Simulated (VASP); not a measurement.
VASP runs on IrO₂ (rutile) share one base input (PBE GGA, plane waves, VASP's PBE PAW potentials (set 64)) and change the settings named in each case.

### POSCAR
```
IrO2
1
    4.5000000000     0.0000000000     0.0000000000
    0.0000000000     4.5000000000     0.0000000000
    0.0000000000     0.0000000000     3.1500000000
Ir O
2 4
Direct
  0.0000000000   0.0000000000   0.0000000000
  0.5000000000   0.5000000000   0.5000000000
  0.3080000000   0.3080000000   0.0000000000
  0.8080000000   0.1920000000   0.5000000000
  0.1920000000   0.8080000000   0.5000000000
  0.6920000000   0.6920000000   0.0000000000
```

INCAR:
```
! general
SYSTEM   =  IrO2
PREC     =  Accurate
ENCUT    =  700   ! plane-wave cut-off (eV)
LREAL    =  .FALSE.   ! projection in real space or not
LASPH    =  .TRUE.   ! aspherical one-centre terms

! electronic loop
EDIFF    =  1E-7   ! SCF stop (eV)
NELM     =  100
ALGO     =  Normal
LMAXMIX  =  6   ! l cut-off of mixed one-centre charges

! smearing
ISMEAR   =  1
SIGMA    =  0.1

! functional
GGA      =  PE   ! PBE

! ions
ISIF     =  2   ! forces and stress, cell fixed

! output
LWAVE    =  .FALSE.
LCHARG   =  .FALSE.
```

**KPOINTS**
```
K-points
0
gamma
  6 6 8
0 0 0
```

POTCAR, in this order: Ir O (PBE.64 set). Program: vasp_std.

```tsv
change	electronic steps
base run	15
NBANDS = 22, NEDOS = 601	16
NBANDS = 23, NEDOS = 601	15
NBANDS = 25, NEDOS = 601	15
NBANDS = 29, NEDOS = 601	15
NBANDS = 37, NEDOS = 601	15
NBANDS = 53, NEDOS = 601	15
NBANDS = 85, NEDOS = 601	14
NBANDS = 149, NEDOS = 601	15
```

The compound is IrO2 in the rutile structure. The cell was not relaxed at this level.
